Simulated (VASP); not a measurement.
# Ca3SbP (Pm-3m) in VASP: notebook, part 2 of 2

VASP 6.6.1. The steps go on from the part before.

### 3 Single point, PBEsol

This run uses another cell than the first one, of 50.05 Å³/atom.

INCAR reads:

```
ALGO = Normal ; EDIFF = 1E-6
ENCUT = 500 ; GGA = PS
GGA_COMPAT = F ; ISIF = 2
ISMEAR = 0 ; LASPH = T
LCHARG = F ; LREAL = F
LWAVE = F ; NBANDS = 28
NELM = 120 ; PREC = Accurate
SIGMA = 0.05
```

KPOINTS reads:

```
k-points
0
Gamma
  4 4 4
```

POSCAR reads:

```
Ca3SbP
1.0
    6.3015664425      0.0000000000      0.0000000000
    0.0000000000      6.3015664425      0.0000000000
    0.0000000000      0.0000000000      6.3015664425
P Sb Ca
1 1 3
Direct
    0.0000000000      0.0000000000      0.0000000000
    0.5000000000      0.5000000000      0.5000000000
    0.5000000000      0.5000000000      0.0000000000
    0.5000000000      0.0000000000      0.5000000000
    0.0000000000      0.5000000000      0.5000000000
```

Potentials or basis: VASP PAW PBE potentials, release 64 (P, Sb, Ca_sv).

The run is started by

```
$ cat potpaw_PBE.64/P/POTCAR potpaw_PBE.64/Sb/POTCAR potpaw_PBE.64/Ca_sv/POTCAR > POTCAR
$ mpirun -np 1 vasp_std > vasp.out
```

Run time: 70 s. Hardware: 1 thread of Intel Xeon 8481C, shared host; peak memory 0.35 GiB.

It converged, with:

```
Free energy            : -16.6390 eV
Pressure               : -5.2 GPa
Band gap on the k mesh : zero (filled and empty bands touch)
```

Levels at points of the mesh, in eV from the Fermi level:
| k point | band 16 | band 17 | band 18 | band 19 | band 20 | band 21 | band 22 | band 23 | band 24 | band 25 |
| --- | --- | --- | --- | --- | --- | --- | --- | --- | --- | --- |
| (0.00, 0.00, 0.00) | -1.87 | -1.87 | -0.59 | -0.02 | -0.02 | -0.02 | 0.65 | 0.65 | 0.89 | 0.89 |
| (0.50, 0.00, 0.00) | -1.89 | -1.89 | -1.25 | -0.36 | -0.36 | 0.82 | 1.02 | 1.42 | 1.62 | 1.62 |
| (0.50, 0.50, 0.00) | -2.93 | -1.96 | -0.57 | -0.57 | -0.29 | 0.94 | 1.06 | 1.29 | 1.29 | 1.86 |
| (0.50, 0.50, 0.50) | -2.88 | -2.88 | -0.77 | -0.77 | -0.77 | 1.48 | 1.48 | 1.48 | 1.52 | 1.90 |

Caveat: the cell stands under tension; semilocal functionals underestimate gaps, and a narrow one can read as zero; the PAW data sets were made with another functional, which shifts forces and pressure a little; spin-orbit coupling is left out, which moves the levels of the heavy elements.

### 4 Single point, PBEsol

This run uses another cell than the first one, of 36.05 Å³/atom.

INCAR reads:

```
PREC = Accurate
ENCUT = 500
EDIFF = 1E-6
ISMEAR = 0
SIGMA = 0.05
LREAL = F
LASPH = T
NELM = 120
ALGO = Normal
ISIF = 2
LWAVE = F
LCHARG = F
GGA = PS
NBANDS = 28
GGA_COMPAT = F
```

KPOINTS reads:

```
regular mesh
0
Gamma
  4 4 4
```

Changes to POSCAR since step 3:

```diff
@@ -2,5 +2,5 @@
 1.0
-    6.3015664425      0.0000000000      0.0000000000
-    0.0000000000      6.3015664425      0.0000000000
-    0.0000000000      0.0000000000      6.3015664425
+    5.6488341997      0.0000000000      0.0000000000
+    0.0000000000      5.6488341997      0.0000000000
+    0.0000000000      0.0000000000      5.6488341997
 P Sb Ca
```

The run is started by

```
$ cat potpaw_PBE.64/P/POTCAR potpaw_PBE.64/Sb/POTCAR potpaw_PBE.64/Ca_sv/POTCAR > POTCAR
$ mpirun -np 1 vasp_std > vasp.out
```

It took 62 s on 1 thread of Intel Xeon (Emerald Rapids), shared host; peak memory 0.27 GiB.

It converged, with:

```yaml
Free_energy: -18.0832 eV
Pressure: 0.2 GPa
Band_gap_on_the_k_mesh: zero (filled and empty bands touch)
```

Levels at points of the mesh, in eV from the Fermi level:
```csv
k point,band 16,band 17,band 18,band 19,band 20,band 21,band 22,band 23,band 24,band 25
"(0.00, 0.00, 0.00)",-1.85,-1.85,-0.14,-0.02,-0.02,-0.02,0.77,0.77,0.85,0.85
"(0.50, 0.00, 0.00)",-1.86,-1.86,-1.70,-0.70,-0.70,1.06,1.20,1.58,2.04,2.04
"(0.50, 0.50, 0.00)",-3.40,-2.03,-0.90,-0.90,-0.63,1.36,1.48,1.48,1.78,2.34
"(0.50, 0.50, 0.50)",-3.34,-3.34,-1.20,-1.20,-1.20,1.89,1.89,1.89,1.98,2.38
```

Caveat: semilocal functionals underestimate gaps, and a narrow one can read as zero; the PAW data sets were made with another functional, which shifts forces and pressure a little; spin-orbit coupling is left out, which moves the levels of the heavy elements.

### 5 Single point, PBEsol

This run uses another cell than the first one, of 40.04 Å³/atom.

INCAR reads:

```
SYSTEM = Ca3SbP
ALGO     = Normal         ! electronic algorithm
EDIFF    = 1E-6           ! SCF threshold, eV
ENCUT    = 500            ! plane-wave cutoff, eV
GGA      = PS             ! functional
GGA_COMPAT= .FALSE.      
ISIF     = 2              ! what is computed and relaxed
ISMEAR   = 0              ! smearing method
LASPH    = .TRUE.         ! aspherical terms in the spheres
LCHARG   = .TRUE.         ! write CHGCAR
LELF     = .TRUE.         ! ELF
LREAL    = .FALSE.        ! projectors in reciprocal space
LVHAR    = .TRUE.       
LWAVE    = .FALSE.        ! write WAVECAR
NBANDS   = 28             ! bands
NELM     = 120            ! most SCF steps
PREC     = Accurate       ! precision mode
SIGMA    = 0.05           ! smearing width, eV
```

KPOINTS reads:

```
k-points
0
G
  4 4 4
  0 0 0
```

Changes to POSCAR since step 4:

```diff
@@ -2,5 +2,5 @@
 1.0
-    5.6488341997      0.0000000000      0.0000000000
-    0.0000000000      5.6488341997      0.0000000000
-    0.0000000000      0.0000000000      5.6488341997
+    5.8498560868      0.0000000000      0.0000000000
+    0.0000000000      5.8498560868      0.0000000000
+    0.0000000000      0.0000000000      5.8498560868
 P Sb Ca
```

Potentials or basis: VASP PAW PBE potentials, release 64 (P, Sb, Ca_sv).

The run is started by

```
$ cat potpaw_PBE.64/P/POTCAR potpaw_PBE.64/Sb/POTCAR potpaw_PBE.64/Ca_sv/POTCAR > POTCAR
$ mpirun -np 1 vasp_std > vasp.out
```

OUTCAR:

```text
SYSTEM = Ca3SbP
   EDIFF = 1E-6
   ENCUT = 500
   GGA = PS
   ISIF = 2
   ISMEAR = 0
   LASPH = .TRUE.
   LREAL = .FALSE.
   NELM = 120
   PREC = Accurate

 ion  position               nearest neighbor table
   1  0.000  0.000  0.000-
   2  0.500  0.500  0.500-   3 2.92   4 2.92   5 2.92   3 2.92   4 2.92   5 2.92
   3  0.500  0.500  0.000-   2 2.92   2 2.92
   4  0.500  0.000  0.500-   2 2.92   2 2.92
[... 496 lines left out ...]
  FORCE on cell =-STRESS in cart. coord.  units (eV):
  Direction    XX          YY          ZZ          XY          YZ          ZX
  --------------------------------------------------------------------------------------
  -------------------------------------------------------------------------------------
  Total       -3.1017524     -3.1017524     -3.1017524     -0.0000000      0.0000000      0.0000000
  in kB      -24.8245943    -24.8245943    -24.8245943     -0.0000000      0.0000000      0.0000000
  external PRESSURE =     -24.8245943 kB  Pullay stress =       0.0000000 kB

 VOLUME and BASIS-vectors are now :
 -----------------------------------------------------------------------------
  energy-cutoff  :      500.00
  volume of cell :      200.19
      direct lattice vectors                 reciprocal lattice vectors
     5.849856087  0.000000000  0.000000000     0.170944376  0.000000000  0.000000000
     0.000000000  5.849856087  0.000000000     0.000000000  0.170944376  0.000000000
     0.000000000  0.000000000  5.849856087     0.000000000  0.000000000  0.170944376

 POSITION                                       TOTAL-FORCE (eV/Angst)
 -----------------------------------------------------------------------------------
      0.00000      0.00000      0.00000         0.000000      0.000000      0.000000
      2.92493      2.92493      2.92493         0.000000      0.000000      0.000000
      2.92493      2.92493      0.00000         0.000000      0.000000      0.000000
      2.92493      0.00000      2.92493         0.000000      0.000000      0.000000
      0.00000      2.92493      2.92493         0.000000      0.000000      0.000000
 -----------------------------------------------------------------------------------
    total drift:                                0.000000      0.000000     -0.000000

  FREE ENERGIE OF THE ION-ELECTRON SYSTEM (eV)
  ---------------------------------------------------
  free  energy   TOTEN  =       -17.9332788618 eV

  energy  without entropy=      -17.9320736875  energy(sigma->0) =      -17.93267627
```

It took 84 s on 1 thread of Intel Xeon 8481C, shared host; peak memory 0.34 GiB.

What came out:

```
Free energy            : -17.9333 eV
Pressure               : -2.5 GPa
Band gap on the k mesh : zero (filled and empty bands touch)
```

Caveat: semilocal functionals underestimate gaps, and a narrow one can read as zero; the PAW data sets were made with another functional, which shifts forces and pressure a little; spin-orbit coupling is left out, which moves the levels of the heavy elements.

### 6 Overview

| cell | gap on the mesh (eV) | pressure (GPa) |
| --- | --- | --- |
| a = 6.400 Å, 5 atoms | none | -5.4 |
| a = 6.302 Å, 5 atoms | none | -5.2 |
| a = 5.649 Å, 5 atoms | none | 0.2 |
| a = 5.850 Å, 5 atoms | none | -2.5 |

Alike in all rows: task single point; level PBEsol; potentials or basis VASP PAW PBE potentials, release 64 (P, Sb, Ca_sv); no spin polarisation; k mesh 4 × 4 × 4; cutoff (eV) 500; smearing gaussian 0.05 eV.

Caveats: semilocal functionals underestimate gaps, and a narrow one can read as zero; the PAW data sets were made with another functional, which shifts forces and pressure a little; spin-orbit coupling is left out, which moves the levels of the heavy elements; the cell stands under tension (at least some runs).

Absolute energies hang on the potentials; compare differences alone.
